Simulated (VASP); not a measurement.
# YP (Pm-3m) in VASP: a series of runs

The runs below take YP through single point, with r2SCAN.

Everything below comes from runs of VASP 6.6.1. Logs are shortened: lines on timing, memory, paths and dates and some standing lists are left out, and cuts for length are marked.

**1. The cell of the first run**

Symmetry: Pm-3m, No. 221, cubic system. The conventional cell has a = 3.476 Å, b = 3.476 Å, c = 3.476 Å, α = 90.00°, β = 90.00°, γ = 90.00°. Within 4.0 Å of Y (site symmetry m-3m) lie 8 P at 3.01 Å and 6 Y at 3.48 Å. Within 4.0 Å of P (site symmetry m-3m) lie 8 Y at 3.01 Å and 6 P at 3.48 Å.

**2. Single point, r2SCAN**

POSCAR

```
YP
1.0
    3.4760620265      0.0000000000      0.0000000000
    0.0000000000      3.4760620265      0.0000000000
    0.0000000000      0.0000000000      3.4760620265
Y P
1 1
Direct
    0.0000000000      0.0000000000      0.0000000000
    0.5000000000      0.5000000000      0.5000000000
```

INCAR.step1

```
SYSTEM = YP
ALGO     = Normal         ! electronic algorithm
EDIFF    = 1E-4           ! SCF threshold, eV
ENCUT    = 520            ! plane-wave cutoff, eV
GGA      = PE             ! functional
ISMEAR   = -1             ! smearing method
LASPH    = .True.         ! aspherical terms in the spheres
LCHARG   = .False.        ! write CHGCAR
LREAL    = .False.        ! projectors in reciprocal space
LWAVE    = .True.         ! write WAVECAR
NBANDS   = 15             ! bands
NELM     = 60             ! most SCF steps
PREC     = Accurate       ! precision mode
SIGMA    = 0.02           ! smearing width, eV
```

INCAR.step2

```
SYSTEM = YP
ALGO     = Normal         ! electronic algorithm
EDIFF    = 1E-6           ! SCF threshold, eV
ENCUT    = 520            ! plane-wave cutoff, eV
ISIF     = 2              ! what is computed and relaxed
ISMEAR   = -1             ! smearing method
ISTART   = 1            
LASPH    = .True.         ! aspherical terms in the spheres
LCHARG   = .False.        ! write CHGCAR
LMIXTAU  = .True.       
LREAL    = .False.        ! projectors in reciprocal space
LWAVE    = .False.        ! write WAVECAR
METAGGA  = R2SCAN         ! meta-GGA
NBANDS   = 15             ! bands
NELM     = 60             ! most SCF steps
PREC     = Accurate       ! precision mode
SIGMA    = 0.02           ! smearing width, eV
```

KPOINTS

```
k-points
0
Gamma
  4 4 4
  0 0 0
```

Potentials or basis: VASP PAW PBE potentials, release 64 (Y_sv, P).

Run with:

```sh
cat potpaw_PBE.64/Y_sv/POTCAR potpaw_PBE.64/P/POTCAR > POTCAR
cp INCAR.step1 INCAR
mpirun -np 1 vasp_std > vasp.out
cp INCAR.step2 INCAR
mpirun -np 1 vasp_std > vasp.out
```

OUTCAR:

```text
SYSTEM = YP
   EDIFF = 1E-6
   ENCUT = 520
   ISIF = 2
   ISMEAR = -1
   ISTART = 1
   LASPH = .True.
   LREAL = .False.
   METAGGA = R2SCAN
   NELM = 60
   PREC = Accurate

 ion  position               nearest neighbor table
   1  0.000  0.000  0.000-   2 3.01   2 3.01   2 3.01   2 3.01   2 3.01   2 3.01   2 3.01   2 3.01

   2  0.500  0.500  0.500-   1 3.01   1 3.01   1 3.01   1 3.01   1 3.01   1 3.01   1 3.01   1 3.01

  LATTYP: Found a simple cubic cell.
 ALAT       =     3.4760620265

  Lattice vectors:

 A1 = (   3.4760620265,   0.0000000000,   0.0000000000)
 A2 = (   0.0000000000,   3.4760620265,   0.0000000000)
 A3 = (   0.0000000000,   0.0000000000,   3.4760620265)

Analysis of symmetry for initial positions (statically):
=====================================================================
 Subroutine PRICEL returns:
 Original cell was already a primitive cell.

 Routine SETGRP: Setting up the symmetry group for a
 simple cubic supercell.

 Subroutine GETGRP returns: Found 48 space group operations
[... 9 lines left out ...]

 Routine SETGRP: Setting up the symmetry group for a
 simple cubic supercell.

 Subroutine GETGRP returns: Found 48 space group operations
[... 11 lines left out ...]
                                     Primitive cell

  volume of cell :      42.0013

  direct lattice vectors                    reciprocal lattice vectors
     3.476062027  0.000000000  0.000000000     0.287681863  0.000000000  0.000000000
     0.000000000  3.476062027  0.000000000     0.000000000  0.287681863  0.000000000
     0.000000000  0.000000000  3.476062027     0.000000000  0.000000000  0.287681863

  length of vectors
     3.476062027  3.476062027  3.476062027     0.287681863  0.287681863  0.287681863

  position of ions in fractional coordinates (direct lattice)
     0.000000000  0.000000000  0.000000000
     0.500000000  0.500000000  0.500000000

  ion indices of the primitive-cell ions
   primitive index   ion index
                 1           1
                 2           2

----------------------------------------------------------------------------------------

 KPOINTS: k-points

Automatic generation of k-mesh.
 Grid dimensions read from file:
 generate k-points for:    4    4    4

 Generating k-lattice:

  Cartesian coordinates                     Fractional coordinates (reciprocal lattice)
     0.071920466  0.000000000  0.000000000     0.250000000  0.000000000  0.000000000
     0.000000000  0.071920466  0.000000000     0.000000000  0.250000000  0.000000000
     0.000000000  0.000000000  0.071920466     0.000000000  0.000000000  0.250000000

  Length of vectors
     0.071920466  0.071920466  0.071920466

  Shift w.r.t. Gamma in fractional coordinates (k-lattice)
     0.000000000  0.000000000  0.000000000

 Subroutine IBZKPT returns following result:
 ===========================================

 Found     10 irreducible k-points:

 Following reciprocal coordinates:
            Coordinates               Weight
  0.000000  0.000000  0.000000      1.000000
  0.250000  0.000000  0.000000      6.000000
  0.500000  0.000000  0.000000      3.000000
  0.250000  0.250000  0.000000     12.000000
  0.500000  0.250000  0.000000     12.000000
  0.500000  0.500000  0.000000      3.000000
  0.250000  0.250000  0.250000      8.000000
  0.500000  0.250000  0.250000     12.000000
  0.500000  0.500000  0.250000      6.000000
  0.500000  0.500000  0.500000      1.000000
   k-points           NKPTS =     10   k-points in BZ     NKDIM =     10   number of bands    NBANDS=     15
   number of dos      NEDOS =    301   number of ions     NIONS =      2
   total plane-waves  NPLWV =  21952
   dimension x,y,z NGX =    28 NGY =   28 NGZ =   28
   dimension x,y,z NGXF=    56 NGYF=   56 NGZF=   56
   ions per type =               1   1
   NGX,Y,Z   is equivalent  to a cutoff of  13.39, 13.39, 13.39 a.u.
   NGXF,Y,Z  is equivalent  to a cutoff of  26.78, 26.78, 26.78 a.u.
 SYSTEM =  YP
   PREC   = accura    normal or accurate (medium, high low for compatibility)
   ISTART =      1    job   : 0-new  1-cont  2-samecut
   ICHARG =      0    charge: 1-file 2-atom 10-const
   ISPIN  =      1    spin polarized calculation?
   LNONCOLLINEAR =      F non collinear calculations
   LSORBIT =      F    spin-orbit coupling
   LASPH  =      T    aspherical Exc in radial PAW
   ENCUT  =  520.0 eV  38.22 Ry    6.18 a.u.   6.46  6.46  6.46*2*pi/ulx,y,z
   NELM   =     60;   NELMIN=  2; NELMDL=  0     # of ELM steps
   EDIFF  = 0.1E-05   stopping-criterion for ELM
   LREAL  =      F    real-space projection
[... 7 lines left out ...]
   TEBEG  =    0.0;   TEEND  =   0.0 temperature during run
   PSTRESS=    0.0 pullay stress
   NELECT =      16.0000    total number of electrons
   NUPDOWN=      -1.0000    fix difference up-down
   EMIN   =  10.00;   EMAX   =-10.00  energy-range for DOS
   EFERMI =   0.00;   METHOD = LEGACY
   ISMEAR =    -1;   SIGMA  =   0.02  broadening in eV -4-tet -1-fermi 0-gaus
   EFERMI_NEDOS =   21; number of points for ismear=-14 and -15
   IALGO  =     38    algorithm
   IMIX   =      4    mixing-type and parameters
     AMIX     =   0.40;   BMIX     =  1.00
     AMIX_MAG =   1.60;   BMIX_MAG =  1.00
  volume/ion in A,a.u.               =      21.00       141.72
  Fermi-wavevector in a.u.,A,eV,Ry     =   1.186754  2.242640 19.162236  1.408385
  Thomas-Fermi vector in A             =   2.322920
   LORBIT       =      0    0 simple, 1 ext, 2 COOP (PROOUT), +10 PAW based schemes
   METAGGA = R2SCAN    functional components
   LHFCALC =     F    Hartree Fock is set to
   AEXX    =    0.0000 exact exchange contribution
   IVDW    =     0    specifies the selected vdW correction
   LEPSILON=     F    determine dielectric tensor
   LRPA    =     F    only Hartree local field effects (RPA)
 non-spin polarized calculation
  energy-cutoff  :      520.00
  volume of cell :       42.00
 maximum number of plane-waves:      1141
 NGX is ok and might be reduce to    28
   NGX = 13   NGY = 13   NGZ = 13

 number of electron      16.0000000 magnetization

 Free energy of the ion-electron system (eV)
  ---------------------------------------------------
  ext. energy  EPLUGINS =         0.00000000
  ---------------------------------------------------
  free energy    TOTEN  =       -31.71234672 eV

  energy without entropy =      -31.71065225  energy(sigma->0) =      -31.71149948

 E-fermi :   5.6367     XC(G=0): -11.0900

 val. band max:        5.4348544026   @ k =   0.5000   0.5000   0.0000
 cond. band min:       5.6688717700   @ k =   0.2500   0.0000   0.0000
 fundamental gap:      0.2340173674
 Fermi energy:         5.6366967190

 k-point     1 :       0.0000    0.0000    0.0000
  band No.  band energies     occupation
      1     -38.6377      2.00000
      2     -17.7997      2.00000
      3     -17.7997      2.00000
      4     -17.7997      2.00000
      5      -5.9655      2.00000
      6       5.1687      2.00000
      7       5.1687      2.00000
      8       5.8955      0.00000
      9       5.8955      0.00000
     10       5.8955      0.00000
     11       9.9932      0.00000
     12       9.9932      0.00000
     13       9.9932      0.00000
     14      10.6940      0.00000
     15      15.9023      0.00000

 k-point     2 :       0.2500    0.0000    0.0000
  band No.  band energies     occupation
      1     -38.6208      2.00000
      2     -18.0332      2.00000
      3     -17.7772      2.00000
      4     -17.7772      2.00000
      5      -5.2693      2.00000
      6       2.3569      2.00000
      7       5.2730      2.00000
      8       5.2730      2.00000
      9       5.6689      0.33352
     10       7.9628      0.00000
     11      10.2644      0.00000
     12      10.9124      0.00000
     13      10.9124      0.00000
     14      12.5591      0.00000
     15      13.2867      0.00000

 k-point     3 :       0.5000    0.0000    0.0000
  band No.  band energies     occupation
      1     -38.6038      2.00000
      2     -18.2552      2.00000
      3     -17.7546      2.00000
      4     -17.7546      2.00000
      5      -4.2981      2.00000
      6       0.3162      2.00000
      7       4.7609      2.00000
      8       4.7609      2.00000
      9       6.3718      0.00000
     10      10.5776      0.00000
     11      11.1680      0.00000
     12      11.3594      0.00000
     13      12.5164      0.00000
     14      12.5164      0.00000
     15      12.5747      0.00000

 k-point     4 :       0.2500    0.2500    0.0000
  band No.  band energies     occupation
      1     -38.6042      2.00000
      2     -18.0122      2.00000
      3     -17.9828      2.00000
      4     -17.7559      2.00000
      5      -4.7977      2.00000
      6       2.4163      2.00000
      7       3.2435      2.00000
      8       5.4150      1.99997
      9       6.6936      0.00000
     10       8.8567      0.00000
     11       9.1605      0.00000
     12       9.5100      0.00000
     13      11.6420      0.00000
     14      13.5831      0.00000
     15      15.3076      0.00000
[... 55 lines left out ...]
 k-point     8 :       0.5000    0.2500    0.2500
  band No.  band energies     occupation
      1     -38.5718      2.00000
      2     -18.1673      2.00000
      3     -17.9425      2.00000
      4     -17.9252      2.00000
      5      -3.9253      2.00000
      6       1.5768      2.00000
      7       2.5756      2.00000
      8       4.4962      2.00000
      9       7.5742      0.00000
     10       7.5759      0.00000
     11       8.6335      0.00000
     12      11.6540      0.00000
     13      12.9283      0.00000
     14      14.1064      0.00000
     15      14.5643      0.00000

 k-point     9 :       0.5000    0.5000    0.2500
  band No.  band energies     occupation
      1     -38.5558      2.00000
      2     -18.1259      2.00000
      3     -18.1259      2.00000
      4     -17.9060      2.00000
      5      -3.5727      2.00000
      6       1.8471      2.00000
      7       1.8471      2.00000
      8       3.4990      2.00000
      9       7.1000      0.00000
     10       8.9697      0.00000
     11       8.9697      0.00000
     12      11.9679      0.00000
     13      12.1655      0.00000
     14      13.2251      0.00000
     15      15.1139      0.00000

 k-point    10 :       0.5000    0.5000    0.5000
  band No.  band energies     occupation
      1     -38.5402      2.00000
      2     -18.0909      2.00000
      3     -18.0909      2.00000
      4     -18.0909      2.00000
      5      -2.6790      2.00000
      6       1.2901      2.00000
      7       1.2901      2.00000
      8       1.2901      2.00000
      9      10.2408      0.00000
     10      10.2408      0.00000
     11      10.2408      0.00000
     12      12.0419      0.00000
     13      12.0419      0.00000
     14      13.3832      0.00000
     15      13.3832      0.00000

------------------------ aborting loop because EDIFF is reached ----------------------------------------

  FORCE on cell =-STRESS in cart. coord.  units (eV):
  Direction    XX          YY          ZZ          XY          YZ          ZX
  --------------------------------------------------------------------------------------
  -------------------------------------------------------------------------------------
  Total       -0.0430807     -0.0430807     -0.0430807      0.0000000      0.0000000     -0.0000000
  in kB       -1.6433519     -1.6433519     -1.6433519      0.0000000      0.0000000     -0.0000000
  external PRESSURE =      -1.6433519 kB  Pullay stress =       0.0000000 kB

 VOLUME and BASIS-vectors are now :
 -----------------------------------------------------------------------------
  energy-cutoff  :      520.00
  volume of cell :       42.00
      direct lattice vectors                 reciprocal lattice vectors
     3.476062027  0.000000000  0.000000000     0.287681863  0.000000000  0.000000000
     0.000000000  3.476062027  0.000000000     0.000000000  0.287681863  0.000000000
     0.000000000  0.000000000  3.476062027     0.000000000  0.000000000  0.287681863

 POSITION                                       TOTAL-FORCE (eV/Angst)
 -----------------------------------------------------------------------------------
      0.00000      0.00000      0.00000         0.000000      0.000000      0.000000
      1.73803      1.73803      1.73803         0.000000      0.000000      0.000000
 -----------------------------------------------------------------------------------
    total drift:                               -0.000000      0.000000      0.000000

  FREE ENERGIE OF THE ION-ELECTRON SYSTEM (eV)
  ---------------------------------------------------
  free  energy   TOTEN  =       -31.7123467166 eV

  energy  without entropy=      -31.7106522467  energy(sigma->0) =      -31.71149948
```

It took 66 s on 1 thread of Intel Xeon 8259CL, shared host; peak memory 0.17 GiB.

Results:

```yaml
Free_energy: -31.7123 eV
Pressure: -0.2 GPa
Band_gap_on_the_k_mesh: zero (band 8 reaches 5.90 eV, above the bottom of band 9 at 5.67 eV)
```

Caveat: the k points lie up to 0.45 Å⁻¹ apart; the PAW data sets were made with another functional, which shifts forces and pressure a little.

[end of part 1 of 2]
